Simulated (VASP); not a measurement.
# GaBi2BPt2: formation energy of a vacancy on the Ga site, part 3 of 5

Wanted: what a vacancy on the Ga site costs in GaBi2BPt2 and how the lattice relaxes round it. The cell takes the structure of Bi2Pt from the Materials Project database, with elements swapped. The cell is invented: it takes the structure of a Materials Project entry for Bi2Pt (space group 164 there), with some of its atoms replaced by other elements, volume scaled by an estimate. It may not be a known or stable phase.

VASP 6.6.1, plane waves and PAW; the level of theory is named at each step.

Still holding for the runs below: The k-mesh is coarse for a metal.

So far. Step 2 (The host at zero pressure): The run ended after 23 ionic steps, 3.789 eV below its first step, once forces and stress met EDIFFG = -0.02. Step 3 (The perfect supercell): The host is treated as a metal, as its relaxation found a gap under 0.3 eV or none, and only the neutral defect is run.

### 4. Reference Ga

This step: PBEsol; plane waves and PAW (Ga) (VASP 6.6.1).

System of this step: Ga. Symmetry: Cmce, No. 64, orthorhombic system. Conventional cell: a = 4.432 Å, b = 7.598 Å, c = 4.556 Å, α = 90.00°, β = 90.00°, γ = 90.00°. Nearest to Ga lie 7 Ga at 2.49 to 2.75 Å.

The reference for Ga is its crystal, relaxed at the cutoff of the large cell.

Input file INCAR:

```
SYSTEM = Ga
PREC = Normal
ENCUT = 320
EDIFF = 1E-05
NELM = 120
ISMEAR = 1
SIGMA = 0.1
LREAL = Auto
ALGO = Fast
GGA = PS
NBANDS = 12
LORBIT = 11
LWAVE = .FALSE.
LCHARG = .FALSE.
KPAR = 4
IBRION = 2
NSW = 25
ISIF = 3
EDIFFG = -0.02
POTIM = 0.4
```

Input file POSCAR:

```
Ga
1.0
    2.2160233304     -3.7989918401      0.0000000000
    2.2160233304      3.7989918401      0.0000000000
    0.0000000000      0.0000000000      4.5555035300
Ga
4
Direct
    0.6556957200      0.3443042800      0.4154013900
    0.8443042800      0.1556957200      0.9154013900
    0.3443042800      0.6556957200      0.5845986100
    0.1556957200      0.8443042800      0.0845986100
```

Input file KPOINTS:

```
Automatic mesh
0
Gamma
7 7 6
0 0 0
```

PAW data sets: Ga (PBE family, release 64).

Launch:

```bash
> mpirun -np 4 vasp_std
```

Output:

```text
[banner, memory and clock lines left out]
running    4 mpi-ranks, on    1 nodes
 distrk:  each k-point on    1 cores,    4 groups
 distr:  one band on    1 cores,    1 groups

 POSCAR found type information on POSCAR Ga
 POSCAR found :  1 types and       4 ions
|                                                                             |
|               ----> ADVICE to this user running VASP <----                  |
|                                                                             |
|     You have a (more or less) 'small supercell' and for smaller cells       |
|     it is recommended to use the reciprocal-space projection scheme!        |
|     The real-space optimization is not efficient for small cells and it     |
|     is also less accurate ...                                               |
|     Therefore, set LREAL=.FALSE. in the INCAR file.                         |
|                                                                             |

 [... a notice as in an earlier step ...]

 LDA part: xc-table for (Slater+PW92), standard interpolation
 POSCAR, INCAR and KPOINTS ok, starting setup
 FFT: planning ... GRIDC
 FFT: planning ... GRID_SOFT
 FFT: planning ... GRID
 WAVECAR not read
 entering main loop
       N       E                     dE             d eps       ncg     rms          rms(c)
DAV:   1     0.137936686004E+02    0.13794E+02   -0.31633E+03  1536   0.531E+02
DAV:   2    -0.124403618946E+02   -0.26234E+02   -0.25171E+02  1924   0.868E+01
DAV:   3    -0.135076137233E+02   -0.10673E+01   -0.10543E+01  2024   0.175E+01
DAV:   4    -0.135136649894E+02   -0.60513E-02   -0.60488E-02  1792   0.125E+00
DAV:   5    -0.135136834343E+02   -0.18445E-04   -0.18443E-04  1956   0.633E-02    0.522E+00
RMM:   6    -0.134141222553E+02    0.99561E-01   -0.10175E-02  1536   0.930E-01    0.304E+00
RMM:   7    -0.133502416712E+02    0.63881E-01   -0.28892E-02  1536   0.149E+00    0.236E-01
RMM:   8    -0.133503054926E+02   -0.63821E-04   -0.11692E-03  1536   0.259E-01    0.331E-02
RMM:   9    -0.133503112010E+02   -0.57084E-05   -0.81978E-05  1513   0.574E-02
   1 F= -.13350311E+02 E0= -.13350241E+02  d E =-.133503E+02
 curvature:   0.00 expect dE= 0.000E+00 dE for cont linesearch  0.000E+00
 trial: gam= 0.00000 g(F)=  0.521E-04 g(S)=  0.689E-03 ort = 0.000E+00 (trialstep = 0.100E+01)
 search vector abs. value=  0.741E-03
 bond charge predicted
       N       E                     dE             d eps       ncg     rms          rms(c)
DAV:   1    -0.133509043632E+02   -0.59887E-03   -0.44383E-03  1932   0.343E-01    0.579E-02
RMM:   2    -0.133508026683E+02    0.10169E-03   -0.12908E-04  1534   0.687E-02    0.319E-02
RMM:   3    -0.133507525188E+02    0.50149E-04   -0.70373E-05  1536   0.435E-02    0.533E-03
RMM:   4    -0.133507520366E+02    0.48219E-06   -0.44723E-06   946   0.127E-02
   2 F= -.13350752E+02 E0= -.13350662E+02  d E =-.440836E-03
 trial-energy change:   -0.000441  1 .order   -0.000475   -0.000741   -0.000209
 step:   1.3938(harm=  1.3938)  dis= 0.00096  next Energy=   -13.350827 (dE=-0.516E-03)
 reached required accuracy - stopping structural energy minimisation
```

It took 5.4 s on 4 MPI ranks of AMD EPYC 7R43, shared host; peak memory 0.4 GiB; 19 s of CPU time.

From OUTCAR (step 4):

```text
  LATTYP: Found a base centered orthorhombic cell.
 ALAT       =     4.4320466608
 B/A-ratio  =     1.7143284495
 C/A-ratio  =     1.0278554985

 Subroutine GETGRP returns: Found  8 space group operations
 (whereof  4 operations were pure point group operations)

The static configuration has the point symmetry C_2h.
 The point group associated with its full space group is D_2h.

 Found     64 irreducible k-points:

   k-points           NKPTS =     64   k-points in BZ     NKDIM =     64   number of bands    NBANDS=     12

   dimension x,y,z NGX =    20 NGY =   20 NGZ =   20
   dimension x,y,z NGXF=    40 NGYF=   40 NGZF=   40

   ENCUT  =  320.0 eV  23.52 Ry    4.85 a.u.   6.41  6.41  6.64*2*pi/ulx,y,z

   NELECT =      12.0000    total number of electrons

 E-fermi :   2.3483

 k-point     1 :       0.0000    0.0000    0.0000
  band No.  band energies     occupation
    ...
      2      -2.0715      2.00000
      3      -1.6730      2.00000
      4       0.6092      2.00000
      5       0.8482      2.00000
      6       1.5318      2.00000
      7       3.2787     -0.00000
      8       3.2880     -0.00000
      9       3.4252     -0.00000
     10       7.5511      0.00000
     11       7.6974      0.00000
    ...

 k-point     2 :       0.1429    0.0000    0.0000
  band No.  band energies     occupation
    ...
      2      -2.1651      2.00000
      3      -1.5382      2.00000
      4      -1.3217      2.00000
      5       1.0034      2.00000
      6       1.7858      2.00000
      7       2.9604     -0.00000
      8       4.1646     -0.00000
      9       5.4344      0.00000
     10       6.2111      0.00000
     11       6.6219      0.00000
    ...

  Total       -0.0014162      0.0756130     -0.0131282      0.0000000      0.0000000      0.0000000
  in kB       -0.0294697      1.5734057     -0.2731814      0.0000000      0.0000000      0.0000000
  external PRESSURE =       0.4235849 kB  Pullay stress =       0.0000000 kB

  energy-cutoff  :      320.00
  volume of cell :       77.00
      direct lattice vectors                 reciprocal lattice vectors
     2.217529054 -3.807962686  0.000000000     0.225476189 -0.131303808  0.000000000
     2.217529054  3.807962686  0.000000000     0.225476189  0.131303808  0.000000000
     0.000000000  0.000000000  4.559050078     0.000000000  0.000000000  0.219343939

 POSITION                                       TOTAL-FORCE (eV/Angst)
 -----------------------------------------------------------------------------------
      2.21753     -1.18508      1.89401         0.000000      0.012530      0.010769
      2.21753     -2.62288      4.17353         0.000000     -0.012530      0.010769
      2.21753      1.18508      2.66504         0.000000     -0.012530     -0.010769
      2.21753      2.62288      0.38552         0.000000      0.012530     -0.010769
 -----------------------------------------------------------------------------------
    total drift:                               -0.000000     -0.000000      0.000000

  FREE ENERGIE OF THE ION-ELECTRON SYSTEM (eV)
  ---------------------------------------------------
  free  energy   TOTEN  =       -13.3507520366 eV

  energy  without entropy=      -13.3504833642  energy(sigma->0) =      -13.35066248

 total charge
# of ion       s       p       d       tot
------------------------------------------
    1        1.164   1.087   0.086   2.338
    2        1.164   1.087   0.086   2.338
    3        1.164   1.087   0.086   2.338
    4        1.164   1.087   0.086   2.338
--------------------------------------------------
tot          4.658   4.349   0.345   9.352

[... 1 part as in an earlier step ...]

[... 7 further parts left out ...]
```

CONTCAR:

```
Ga
   1.00000000000000
     2.2175290537117762   -3.8079626858658844    0.0000000000000000
     2.2175290537117762    3.8079626858658844    0.0000000000000000
     0.0000000000000000    0.0000000000000000    4.5590500782823975
  Ga
     4
Direct
     0.6556052129572402    0.3443947870427598    0.4154392809143119
     0.8443947870427598    0.1556052129572402    0.9154392809143119
     0.3443947870427598    0.6556052129572402    0.5845607190856881
     0.1556052129572402    0.8443947870427598    0.0845607190856881
```

The data set Ga keeps the semicore shell frozen, which is cheaper and a little less accurate. The run keeps the 8 symmetry operations of its start, so it cannot find a distortion of lower symmetry.

Relaxation path:

```
step  energy less that of the first step (eV)  largest force (eV/Å)  pressure (GPa)  volume (Å³)
   1                                   0.0000                0.0184            0.28        76.70
   2                                  -0.0004                0.0165            0.04        77.00
```

| conventional cell, symmetrised | before | after | change |
| --- | --- | --- | --- |
| a (Å) | 4.432 | 4.435 | +0.1 % |
| b (Å) | 7.598 | 7.616 | +0.2 % |
| c (Å) | 4.556 | 4.559 | +0.1 % |
| volume (Å³/atom) | 19.18 | 19.25 | +0.4 % |

Final coordinates:

```
Ga
1.0
     2.21753   -3.80796    0.00000
     2.21753    3.80796    0.00000
     0.00000    0.00000    4.55905
Ga
4
Cartesian
  2.2175 -1.1851 1.8940
  2.2175 -2.6229 4.1735
  2.2175 1.1851 2.6650
  2.2175 2.6229 0.3855
```

This step gave:

| Item | Value |
| --- | --- |
| electronic cycles | 13 |
| electrons | 12 |
| free energy (TOTEN) | -13.35 eV |
| energy at zero smearing | -13.35 eV |
| Fermi energy | 2.348 eV |

The run ended after 2 ionic steps, 0.000 eV below its first step, once forces and stress met EDIFFG = -0.02.

Energy at zero smearing: -13.35066 eV.

[end of part 3 of 5]

[Lines on the potential files, build, host, timing and source positions are cut from VASP's logs without a mark.]

[Logs are printed without paths, hosts, clocks, repeated set-up lines and the standing remarks that a program may print on its own settings, such as how far it seeks lower states.]

[Hosts, paths, dates, database ids (printed as entryN), source tags and the programs' standing remarks are cut or masked in the printed files.]

[In band tables of VASP the shares of atoms and orbitals are scaled to a sum of 1 inside the atoms' spheres.]

[Runs that stopped without an error message from VASP are left out.]
